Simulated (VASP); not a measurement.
Level of theory: LDA (Ceperley-Alder, Perdew-Zunger), VASP's LDA PAW potentials (set 64) (plane waves; VASP).

VASP input:

File KPOINTS:
```
Automatic mesh
0
Gamma
10 10 6
0 0 0
```

### INCAR
```
! general
SYSTEM   =  ZrS2
PREC     =  Accurate
ENCUT    =  500
LREAL    =  .FALSE.
LASPH    =  .TRUE.   ! aspherical one-centre terms

! electronic loop
EDIFF    =  1E-6
NELM     =  100
ALGO     =  Normal
LMAXMIX  =  4   ! l cut-off of mixed one-centre charges

! smearing
ISMEAR   =  1
SIGMA    =  0.1   ! width (eV)

! ions
IBRION   =  2   ! conjugate gradients
NSW      =  40
ISIF     =  3   ! ions, shape and volume
EDIFFG   =  -0.02   ! ionic stop
PSTRESS  =  50

! output
LWAVE    =  .FALSE.
LCHARG   =  .FALSE.
```

POSCAR:
```
ZrS2
1
    1.7604211710    -3.0491389392     0.0000000000
    1.7604211710     3.0491389392    -0.0000000000
   -0.0000000000    -0.0000000000     5.3631769678
Zr S
1 2
Direct
  0.0000000000   0.0000000000   0.0000000000
  0.3333330000   0.6666670000   0.2744337948
  0.6666670000   0.3333330000   0.7255662052
```

POTCAR, in this order: Zr_sv S (LDA.64 set). Program: vasp_std.

### Question
Estimate the energy per atom (σ→0, without the PV term) and band gap (on the k-mesh).

### Answer

```json
{
  "energy per atom (σ→0)": "-7.773 eV/atom",
  "band gap (on the k-mesh)": "none (metal, semimetal or under 0.01 eV)"
}
```

**OSZICAR**
```
...
DAV:   7    -0.233219968792E+02    0.96190E-01   -0.68974E-01  3208   0.492E+00    0.394E+00
DAV:   8    -0.233204940675E+02    0.15028E-02   -0.95112E-02  3240   0.188E+00    0.952E-01
DAV:   9    -0.233183843332E+02    0.21097E-02   -0.12919E-02  2888   0.856E-01    0.401E-01
DAV:  10    -0.233184410818E+02   -0.56749E-04   -0.13707E-03  3384   0.297E-01    0.149E-01
DAV:  11    -0.233184256836E+02    0.15398E-04   -0.41291E-05  3112   0.499E-02    0.446E-02
DAV:  12    -0.233184280555E+02   -0.23719E-05   -0.14109E-05  3256   0.377E-02    0.164E-02
DAV:  13    -0.233184279099E+02    0.14558E-06   -0.79687E-07  2080   0.829E-03
   1 F= -.21521605E+02 E0= -.21521681E+02  d E =-.215216E+02
```

The compound is ZrS2 in the 1T layered structure. It was relaxed first under an external pressure of 5 GPa. With PSTRESS set, F and E0 in the last line of OSZICAR include the PV term, which the energy per atom above leaves out.
